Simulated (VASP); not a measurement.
Level of theory: vdW-DF-cx, VASP's PBE PAW potentials (set 64) (plane waves; VASP 6.6.1).

Input for VASP

### KPOINTS
```
Automatic mesh
0
Gamma
8 8 5
0 0 0
```

File POSCAR:
```
SiC
1
    1.5422482166    -2.6712520244     0.0000000000
    1.5422482166     2.6712520244     0.0000000000
    0.0000000000     0.0000000000     5.0642640444
Si C
2 2
Direct
  0.6666670000   0.3333330000   0.4996647291
  0.3333330000   0.6666670000   0.9996647291
  0.6666670000   0.3333330000   0.8753352709
  0.3333330000   0.6666670000   0.3753352709
```

### INCAR
```
SYSTEM = SiC
PREC = Accurate; ENCUT = 520; LREAL = .FALSE.
LASPH = .TRUE.
EDIFF = 1E-7; NELM = 100; ALGO = Normal
ISMEAR = 0; SIGMA = 0.05
GGA = CX; LUSE_VDW = .TRUE.; AGGAC = 0.0
IBRION = 2; NSW = 30; ISIF = 4
EDIFFG = -0.01
LWAVE = .FALSE.; LCHARG = .FALSE.
```

POTCAR, in this order: Si C (PBE.64 set). Program: vasp_std.

Output

### OUTCAR
```
 ion  position               nearest neighbor table
   1  0.667  0.333  0.500-   4 1.89   4 1.89   4 1.89   3 1.90   2 3.10   2 3.10   2 3.10   2 3.10
                             2 3.10   2 3.10
   2  0.333  0.667  1.000-   3 1.89   3 1.89   3 1.89   4 1.90   1 3.10   1 3.10   1 3.10   1 3.10
                             1 3.10   1 3.10
   3  0.667  0.333  0.875-   2 1.89   2 1.89   2 1.89   1 1.90
   4  0.333  0.667  0.375-   1 1.89   1 1.89   1 1.89   2 1.90
  LATTYP: Found a hexagonal cell.
 ALAT       =     3.0844962213
 C/A-ratio  =     1.6418447879
 Subroutine PRICEL returns:
 Original cell was already a primitive cell.
 Subroutine GETGRP returns: Found 12 space group operations
The static configuration has the point symmetry C_3v.
 The point group associated with its full space group is C_6v.
The dynamic configuration has the point symmetry C_3v.
 Subroutine INISYM returns: Found 12 space group operations
 Subroutine IBZKPT returns following result:
 Found     30 irreducible k-points:

 Following reciprocal coordinates:
            Coordinates               Weight
  0.000000  0.000000  0.000000      1.000000
  0.125000  0.000000  0.000000      6.000000
  0.250000  0.000000  0.000000      6.000000
  0.375000  0.000000  0.000000      6.000000
  0.500000  0.000000  0.000000      3.000000
  0.125000  0.125000  0.000000      6.000000
  0.250000  0.125000  0.000000     12.000000
  0.375000  0.125000  0.000000     12.000000
  0.250000  0.250000  0.000000      6.000000
  0.375000  0.250000  0.000000      6.000000
  0.000000  0.000000  0.200000      2.000000
  0.125000  0.000000  0.200000     12.000000
  0.250000  0.000000  0.200000     12.000000
  0.375000  0.000000  0.200000     12.000000
  0.500000  0.000000  0.200000      6.000000
  0.125000  0.125000  0.200000     12.000000
  0.250000  0.125000  0.200000     24.000000
  0.375000  0.125000  0.200000     24.000000
...
```

OSZICAR:
```
       N       E                     dE             d eps       ncg     rms          rms(c)
DAV:   1     0.381635208137E+02    0.38164E+02   -0.74356E+03   720   0.120E+03
DAV:   2    -0.266963011440E+02   -0.64860E+02   -0.59127E+02  1000   0.185E+02
DAV:   3    -0.297197866398E+02   -0.30235E+01   -0.30077E+01   952   0.407E+01
DAV:   4    -0.297557814095E+02   -0.35995E-01   -0.35964E-01   904   0.517E+00
DAV:   5    -0.297564407579E+02   -0.65935E-03   -0.65924E-03   936   0.663E-01    0.125E+01
DAV:   6    -0.263194981667E+02    0.34369E+01   -0.99947E+00   884   0.200E+01    0.579E+00
DAV:   7    -0.262234416592E+02    0.96057E-01   -0.91296E-01   916   0.636E+00    0.250E+00
DAV:   8    -0.262076466569E+02    0.15795E-01   -0.48725E-02   844   0.163E+00    0.513E-01
DAV:   9    -0.262065174680E+02    0.11292E-02   -0.65797E-03   896   0.610E-01    0.129E-01
DAV:  10    -0.262067145372E+02   -0.19707E-03   -0.56363E-04   876   0.178E-01    0.464E-02
DAV:  11    -0.262067214493E+02   -0.69120E-05   -0.55272E-05   860   0.635E-02    0.142E-02
DAV:  12    -0.262067226123E+02   -0.11631E-05   -0.25969E-06   920   0.125E-02    0.332E-03
DAV:  13    -0.262067230117E+02   -0.39935E-06   -0.18427E-07   652   0.357E-03    0.123E-03
DAV:  14    -0.262067230664E+02   -0.54671E-07   -0.21922E-08   532   0.122E-03
   1 F= -.26206723E+02 E0= -.26206723E+02  d E =-.262067E+02
```

OUTCAR:
```
------------------------ aborting loop because EDIFF is reached ----------------------------------------
  FORCE on cell =-STRESS in cart. coord.  units (eV):
  Direction    XX          YY          ZZ          XY          YZ          ZX
  --------------------------------------------------------------------------------------
  Total       -0.0062285     -0.0062285      0.0160751      0.0000000      0.0000000     -0.0000000
  in kB       -0.2391527     -0.2391526      0.6172315      0.0000000      0.0000000     -0.0000000
  external PRESSURE =       0.0463087 kB  Pullay stress =       0.0000000 kB
  volume of cell :       41.73
      direct lattice vectors                 reciprocal lattice vectors
     1.542248217 -2.671252024  0.000000000     0.324202028 -0.187178145  0.000000000
     1.542248217  2.671252024  0.000000000     0.324202028  0.187178145  0.000000000
     0.000000000  0.000000000  5.064264044     0.000000000  0.000000000  0.197462058
  FREE ENERGIE OF THE ION-ELECTRON SYSTEM (eV)
  ---------------------------------------------------
  free  energy   TOTEN  =       -26.2067230664 eV

  energy  without entropy=      -26.2067230664  energy(sigma->0) =      -26.20672307

 reached required accuracy - stopping structural energy minimisation
```
(Selected blocks of OUTCAR.)

**OUTCAR**
```
 val. band max:        8.1481812284   @ k =   0.0000   0.0000   0.0000

 cond. band min:      10.6071263802   @ k =   0.3750   0.2500   0.0000


 Fermi energy:         8.3870727227

 k-point     1 :       0.0000    0.0000    0.0000
  band No.  band energies     occupation
      1      -7.3450      2.00000
      2      -3.8002      2.00000
      3      -0.5199      2.00000
      4       6.8380      2.00000
      5       6.8380      2.00000
      6       8.0289      2.00000
      7       8.1481      2.00000
      8       8.1482      2.00000
      9      12.9038      0.00000
     10      14.2556      0.00000
     11      14.7412      0.00000
     12      14.7412      0.00000

 k-point     2 :       0.1250    0.0000    0.0000
  band No.  band energies     occupation
      1      -7.0760      2.00000
      2      -3.5720      2.00000
      3      -0.2728      2.00000
      4       5.4633      2.00000
      5       6.4061      2.00000
      6       7.1855      2.00000
      7       7.8390      2.00000
      8       7.9904      2.00000
      9      13.2991      0.00000
     10      14.4628      0.00000
     11      14.9542      0.00000
     12      15.2540      0.00000

 k-point     3 :       0.2500    0.0000    0.0000
  band No.  band energies     occupation
      1      -6.2865      2.00000
      2      -2.9433      2.00000
      3       0.4030      2.00000
      4       3.0564      2.00000
      5       5.1953      2.00000
      6       5.6344      2.00000
      7       7.1283      2.00000
      8       7.5444      2.00000
      9      12.1424      0.00000
     10      13.9235      0.00000
     11      15.3101      0.00000
     12      15.7231      0.00000

 k-point     4 :       0.3750    0.0000    0.0000
  band No.  band energies     occupation
      1      -5.0631      2.00000
      2      -2.2971      2.00000
      3       0.5544      2.00000
      4       1.9951      2.00000
      5       3.1442      2.00000
      6       5.0488      2.00000
...
```

The compound is SiC in the wurtzite structure, the rare 2H polytype. It was relaxed first. The conduction band of 2H-SiC has its minimum at K, which the 8 × 8 × 5 mesh misses, so the minimum printed above is only the lowest mesh point, and the gap read from it is too wide.
